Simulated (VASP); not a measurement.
A 71-atom supercell of AlN (wurtzite) holds Ge on the Al site with a neighbouring N vacancy in charge state +1. It is relaxed twice with PBE, with the total moment held at 1 and at 3 μB, and each state's HSE06 energy is then computed at its fixed PBE geometry. The numbers are results of HSE06 screened hybrid, VASP's PBE PAW potentials (set 64) (plane waves; VASP 6.6.1), not measurements. Run with PREC = Normal, LREAL = Auto, ISYM = 0, NELECT = 283.0, EDIFF = 1E-5, 400 eV cut-off, 1×1×1 Γ-centred mesh, Gaussian smearing of 0.050 eV, potentials Al N Ge.

The cell is charged, with a uniform compensating background. The supercell is sampled at Γ alone, which is coarse: total energies, pressure and levels can be off, energies of defects by several tenths of an eV.

Which spin state lies lower, and by how much?

The state with 1 μB lies lower, by 4.19 eV.

The cell is a supercell with a defect, built from AlN (wurtzite). The cell's shape comes from a PBE relaxation.
